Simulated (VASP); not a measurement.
# MoSe2: binding and level alignment on metals

Does the barrier of MoSe2 follow the work function of the metal under it?

Program: VASP 6.6.1. Level of theory: PBE with D3(BJ), no spin polarisation; plane waves and PAW (Mo_sv, Se), in the first sound run; inputs show where later runs differ. Results are calculated unless marked as measured.

Most raw output is cut from this account.

## 1. The starting structure

The cell holds 3 atoms: 1 Mo and 2 Se. Its edges and angles: a = 3.300 Å, b = 3.300 Å, c = 22.000 Å, α = 90.0°, β = 90.0°, γ = 120.0°. Vacuum lies along c.

## 2. Relax the free sheet, PBE

The sheet sets the in-plane lattice; the metals are strained to it.

Level: PBE with D3(BJ), no spin polarisation; plane waves and PAW (Mo_sv, Se).

Input file INCAR:

```
SYSTEM = MoSe2
PREC = Accurate
ENCUT = 330
EDIFF = 1E-06
NELM = 120
ISMEAR = 0
SIGMA = 0.05
LREAL = .FALSE.
ALGO = Normal
GGA = PE
IVDW = 12
NBANDS = 19
LASPH = .TRUE.
LORBIT = 11
LWAVE = .FALSE.
LCHARG = .FALSE.
KPAR = 16
IBRION = 2
NSW = 40
ISIF = 3
EDIFFG = -0.01
POTIM = 0.4
LATTICE_CONSTRAINTS = .TRUE. .TRUE. .FALSE.
```

Input file POSCAR:

```
MoSe2
1.0
    3.3000000000      0.0000000000      0.0000000000
   -1.6500000000      2.8578838325      0.0000000000
    0.0000000000      0.0000000000     22.0000000000
Mo Se
1 2
Direct
    0.3333333333      0.6666666667      0.5000000000
    0.6666666667      0.3333333333      0.4240909091
    0.6666666667      0.3333333333      0.5759090909
```

Input file KPOINTS:

```
Automatic mesh
0
Gamma
12 12 1
0 0 0
```

The projector-augmented-wave data sets are Mo_sv and Se (PBE family, release 64).

Started as:

```
> mpirun -np 16 vasp_std
```

The job ended after 51 s (16 MPI ranks of AMD EPYC 7R43, shared host; peak memory 4.1 GiB; 11 min of CPU time).

Read from the output:

- energy(sigma→0) of the program: -21.0166 eV
- volume: 204.681 Å³
- ionic steps: 5

## 3. Levels of the free sheet, PBE

The free sheet gives its levels against the core potential of Mo.

Level: PBE with D3(BJ), no spin polarisation; plane waves and PAW (Mo_sv, Se).

Input file INCAR:

```
SYSTEM = MoSe2
PREC = Normal
ENCUT = 330
EDIFF = 1E-06
NELM = 120
ISMEAR = 0
SIGMA = 0.05
LREAL = .FALSE.
ALGO = Fast
GGA = PE
IVDW = 12
NBANDS = 26
LASPH = .TRUE.
LORBIT = 11
LWAVE = .FALSE.
LCHARG = .FALSE.
KPAR = 16
IDIPOL = 3
LDIPOL = .TRUE.
DIPOL = 0.5 0.5 0.5
LVHAR = .TRUE.
LVACPOTAV = .TRUE.
NEDOS = 1500
```

Input file POSCAR:

```
MoSe2
1.0
    3.2776430401      0.0000000000      0.0000000000
   -1.6388215200      2.8385221373      0.0000000000
    0.0000000000      0.0000000000     22.0000000000
Mo Se
1 2
Direct
    0.3333333333      0.6666666667      0.5000000000
    0.6666666667      0.3333333333      0.4236825665
    0.6666666667      0.3333333333      0.5763174335
```

KPOINTS is that of step 2.

Started as:

```
> mpirun -np 16 vasp_std
```

It took 13 s on 16 MPI ranks; peak memory 2.7 GiB.

Read from the output:

- energy(sigma→0) of the program: -21.0146 eV
- highest filled level below the vacuum, upper and lower side: 5.27, 5.27 eV

## 4. Relax the metal slab, PBE

One member in full, Zr: the two lower layers are held.

Level: PBE with D3(BJ); plane waves and PAW (Zr_sv).

System, named by how it was started: Zr slab. The cell holds 4 atoms: 4 Zr. Cell: a = 3.278 Å, b = 3.278 Å, c = 30.688 Å, α = 90.0°, β = 90.0°, γ = 120.0°. It derives from Zr. Vacuum lies along c.

Input file INCAR:

```
SYSTEM = Zr
PREC = Normal
ENCUT = 330
EDIFF = 1E-05
NELM = 120
ISMEAR = 1
SIGMA = 0.1
LREAL = .FALSE.
ALGO = Fast
GGA = PE
IVDW = 12
NBANDS = 30
LASPH = .TRUE.
LORBIT = 11
LWAVE = .FALSE.
LCHARG = .FALSE.
KPAR = 4
IBRION = 2
NSW = 30
ISIF = 2
EDIFFG = -0.03
POTIM = 0.4
MAXMIX = 40
IDIPOL = 3
LDIPOL = .TRUE.
DIPOL = 0.5 0.5 0.385
```

Input file POSCAR:

```
Zr
1.0
    3.2776430400      0.0000000000      0.0000000000
   -1.6388215200      2.8385221370      0.0000000000
    0.0000000000      0.0000000000     30.6876022870
Zr
4
Selective dynamics
Direct
    0.0000000000      0.0000000000      0.2606915950  F F F
    0.3333333330      0.6666666670      0.3435658360  F F F
    0.0000000000      0.0000000000      0.4264400770  T T T
    0.3333333330      0.6666666670      0.5093143170  T T T
```

Input file KPOINTS:

```
Automatic mesh
0
Gamma
9 9 1
0 0 0
```

PAW data sets: Zr_sv (PBE family, release 64).

Started as:

```
> mpirun -np 4 vasp_std
```

It took 1.9 min on 4 MPI ranks; peak memory 0.75 GiB; 7.4 min of CPU time.

Numbers from this step:

```
energy(sigma→0) of the program : -33.6828 eV
ionic steps                    : 8
```

## 5. Work function of the metal, PBE

Level: PBE with D3(BJ); plane waves and PAW (Zr_sv).

Input file INCAR:

```
SYSTEM = Zr
PREC = Normal
ENCUT = 330
EDIFF = 1E-06
NELM = 120
ISMEAR = 1
SIGMA = 0.1
LREAL = .FALSE.
ALGO = Fast
GGA = PE
IVDW = 12
NBANDS = 30
LASPH = .TRUE.
LORBIT = 11
LWAVE = .FALSE.
LCHARG = .FALSE.
KPAR = 4
IDIPOL = 3
LDIPOL = .TRUE.
DIPOL = 0.5 0.5 0.385
LVHAR = .TRUE.
LVACPOTAV = .TRUE.
NEDOS = 1500
```

Changes to POSCAR since step 4:

```diff
@@ -11,3 +11,3 @@
     0.3333333330      0.6666666670      0.3435658360  F F F
-    0.0000000000      0.0000000000      0.4264400770  T T T
-    0.3333333330      0.6666666670      0.5093143170  T T T
+    0.0000000000      0.0000000000      0.4280805597  T T T
+    0.3333333330      0.6666666670      0.5059180489  T T T
```

Input file KPOINTS:

```
Automatic mesh
0
Gamma
12 12 1
0 0 0
```

Started as:

```
> mpirun -np 4 vasp_std
```

Run time: 48 s. Hardware: 4 MPI ranks; peak memory 0.78 GiB; 3.1 min of CPU time.

Read from the output:

| Property | Result |
| --- | --- |
| energy(sigma→0) of the program | -33.6820 eV |
| work function, upper and lower side | 4.11, 4.14 eV |

VASP warns that it found no field-free region by its own threshold; the planar potential, read 60 % of the way from the top atom to the cell's edge, stands at 4.11 eV above the Fermi level.

## 6. Relax the contact, PBE

The sheet is set on the slab and relaxes with the two upper layers.

Level: PBE with D3(BJ), no spin polarisation; plane waves and PAW (Zr_sv, Mo_sv, Se).

System, named by how it was started: MoSe2 on Zr. The cell holds 7 atoms: 4 Zr, 1 Mo and 2 Se. Its edges and angles: a = 3.278 Å, b = 3.278 Å, c = 30.688 Å, α = 90.0°, β = 90.0°, γ = 120.0°. It derives from MoSe2. MoSe2 on 4 layers of Zr, the metal strained to the sheet. Vacuum lies along c.

Input file INCAR:

```
SYSTEM = Zr4MoSe2
PREC = Normal
ENCUT = 330
EDIFF = 1E-05
NELM = 120
ISMEAR = 1
SIGMA = 0.1
LREAL = .FALSE.
ALGO = Fast
GGA = PE
IVDW = 12
NBANDS = 45
LASPH = .TRUE.
LORBIT = 11
LWAVE = .FALSE.
LCHARG = .FALSE.
KPAR = 4
IBRION = 2
NSW = 50
ISIF = 2
EDIFFG = -0.03
POTIM = 0.5
MAXMIX = 40
IDIPOL = 3
LDIPOL = .TRUE.
DIPOL = 0.5 0.5 0.498
```

Input file POSCAR:

```
Zr4MoSe2
1.0
    3.2776430400      0.0000000000      0.0000000000
   -1.6388215200      2.8385221370      0.0000000000
    0.0000000000      0.0000000000     30.6876022870
Zr Mo Se
4 1 2
Selective dynamics
Direct
    0.0000000000      0.0000000000      0.2606915950  F F F
    0.3333333330      0.6666666670      0.3435658360  F F F
    0.0000000000      0.0000000000      0.4280805600  T T T
    0.3333333330      0.6666666670      0.5059180490  T T T
    0.3333333330      0.6666666670      0.6486135740  T T T
    0.6666666670      0.3333333330      0.5939014620  T T T
    0.6666666670      0.3333333330      0.7033256870  T T T
```

Input file KPOINTS:

```
Automatic mesh
0
Gamma
9 9 1
0 0 0
```

Potentials, in the order of the species: Zr_sv, Mo_sv and Se (PBE family, release 64).

Started as:

```
> mpirun -np 4 vasp_std
```

Elapsed: 8.7 min, on 4 MPI ranks; peak memory 0.88 GiB.

Numbers from this step:

```
energy(sigma→0) of the program : -56.1261 eV
ionic steps                    : 31
```

## 7. Levels of the contact, PBE

The shift of the core potential in the sheet carries its free levels over.

Level: PBE with D3(BJ), no spin polarisation; plane waves and PAW (Zr_sv, Mo_sv, Se).

Input file INCAR:

```
SYSTEM = Zr4MoSe2
PREC = Normal
ENCUT = 330
EDIFF = 1E-06
NELM = 120
ISMEAR = 1
SIGMA = 0.1
LREAL = .FALSE.
ALGO = Fast
GGA = PE
IVDW = 12
NBANDS = 56
LASPH = .TRUE.
LORBIT = 11
LWAVE = .FALSE.
LCHARG = .TRUE.
KPAR = 4
IDIPOL = 3
LDIPOL = .TRUE.
DIPOL = 0.5 0.5 0.488
LVHAR = .TRUE.
LVACPOTAV = .TRUE.
NEDOS = 1500
```

Input file POSCAR:

```
Zr4MoSe2
1.0
    3.2776430400      0.0000000000      0.0000000000
   -1.6388215200      2.8385221370      0.0000000000
    0.0000000000      0.0000000000     30.6876022870
Zr Mo Se
4 1 2
Selective dynamics
Direct
    0.0000000000      0.0000000000      0.2606915950  F F F
    0.3333333330      0.6666666670      0.3435658360  F F F
    0.0000000000      0.0000000000      0.4263465000  T T T
    0.3333333330      0.6666666670      0.5063412139  T T T
    0.3333333330      0.6666666670      0.6281695893  T T T
    0.6666666670      0.3333333330      0.5690843792  T T T
    0.6666666670      0.3333333330      0.6821683212  T T T
```

Input file KPOINTS:

```
Automatic mesh
0
Gamma
12 12 1
0 0 0
```

Started as:

```
> mpirun -np 4 vasp_std
```

The job ended after 92 s (4 MPI ranks; peak memory 1 GiB).

Numbers from this step:

```
energy(sigma→0) of the program      : -56.1218 eV
work function, upper and lower side : 4.23, 4.20 eV
```

VASP warns that it found no field-free region by its own threshold; the planar potential, read 60 % of the way from the top atom to the cell's edge, stands at 4.23 eV above the Fermi level.

## 8. Free sheet on the mesh of the contact, PBE

The binding energy needs the sheet at the mesh and smearing of the contact.

Level: PBE with D3(BJ), no spin polarisation; plane waves and PAW (Mo_sv, Se).

System, named by how it was started: 2H-MoSe2 monolayer. The cell holds 3 atoms: 1 Mo and 2 Se. Cell: a = 3.278 Å, b = 3.278 Å, c = 22.000 Å, α = 90.0°, β = 90.0°, γ = 120.0°. It derives from MoSe2 (2H-MoSe2 monolayer), repeated 1×1×1. Vacuum lies along c.

Input file INCAR:

```
SYSTEM = MoSe2
PREC = Normal
ENCUT = 330
EDIFF = 1E-05
NELM = 120
ISMEAR = 1
SIGMA = 0.1
LREAL = .FALSE.
ALGO = Fast
GGA = PE
IVDW = 12
NBANDS = 19
LASPH = .TRUE.
LMAXMIX = 4
LORBIT = 11
LWAVE = .FALSE.
LCHARG = .FALSE.
KPAR = 4
IDIPOL = 3
LDIPOL = .TRUE.
DIPOL = 0.5 0.5 0.5
```

Input file POSCAR:

```
MoSe2
1.0
    3.2776430401      0.0000000000      0.0000000000
   -1.6388215200      2.8385221373      0.0000000000
    0.0000000000      0.0000000000     22.0000000000
Mo Se
1 2
Direct
    0.3333333333      0.6666666667      0.5000000000
    0.6666666667      0.3333333333      0.4236825665
    0.6666666667      0.3333333333      0.5763174335
```

Input file KPOINTS:

```
Automatic mesh
0
Gamma
9 9 1
0 0 0
```

The projector-augmented-wave data sets are Mo_sv and Se (PBE family, release 64).

Started as:

```
> mpirun -np 4 vasp_std
```

Wall time 9.4 s (4 MPI ranks); peak memory 0.57 GiB.

Read from the output:

- energy(sigma→0) of the program: -21.0146 eV

## 9. The table

LASPH is off in runs at PBE and on in runs at PBE; a level named twice has it in cells with d or f elements alone.

The other members went through these steps as far as the tables show, with one cutoff, energies on the coarser mesh and levels on the finer; 10 runs are not shown. The session took 2.9 core hours (wall time by ranks) on a shared machine.

The sheet's edges are those of the free sheet, carried over by the core potential of Mo. Gap of the free sheet: 1.57 eV. Metals are cut along their close-packed face. Distance: mean height of the sheet's lower layer over the top metal layer; binding: contact less relaxed slab and free sheet, by cell area. Atoms of the sheet's lower layer that start on top of a surface metal atom: Hf 0 of 1, Zr 0 of 1, Mg 0 of 1.

| metal | strain against the database cell (%) | distance (Å) | binding energy (meV/Å²) | work function of the metal (eV) | work function with the sheet (eV) | Fermi level above the sheet's valence top or Dirac point (eV) | sheet's conduction bottom or Dirac point above the Fermi level (eV) |
| --- | --- | --- | --- | --- | --- | --- | --- |
| Hf | 2.31 | 1.92 | -144.08 | 4.26 | 4.21 | 0.96 | 0.61 |
| Zr | 1.49 | 1.93 | -153.56 | 4.11 | 4.23 | 0.95 | 0.62 |
| Mg | 2.09 | 2.26 | -52.41 | 3.71 | 4.17 | 1.11 | 0.47 |

## 10. Outcome

```yaml
strongest_binding: Zr, -154 meV/Å² at 1.93 Å
weakest_binding: Mg, -52 meV/Å² at 2.26 Å
```

Over these few metals the level falls by 0.29 eV for each eV of work function; 1 would be the Schottky-Mott limit and 0 full pinning. So few points fix the slope poorly. A second line-up, by the vacuum level above the sheet, differs from the one by core potentials by up to 0.10 eV, and meshes were not tested, so closer ranks of barriers, and of binding within a few meV/Å², are ties. The lowest electron barrier is at Mg (0.47 eV). Barriers rest on a semilocal gap, which is too small for a free sheet. Spin-orbit coupling, which splits and raises the valence top of this sheet, is left out. On Hf, Zr and Mg the sheet sits closer than 2.55 Å; there its bands mix with the metal's, and levels carried over from the free sheet are a guide only. LASPH was not set alike in all relaxations (it was off for Mg), an untested inconsistency in the differences. The distances that sort contacts in this text are picked. One registry and four metal layers were run for each, strained as the table shows; another registry can bind at another distance.

[Lines on the potential files, build, host, timing and source positions are cut from VASP's logs without a mark.]

[Logs are printed without paths, hosts, clocks, repeated set-up lines and the standing remarks that a program may print on its own settings, such as how far it seeks lower states.]

[Hosts, paths, dates, database ids (printed as entryN), source tags and the programs' standing remarks are cut or masked in the printed files.]

[In band tables of VASP the shares of atoms and orbitals are scaled to a sum of 1 inside the atoms' spheres.]
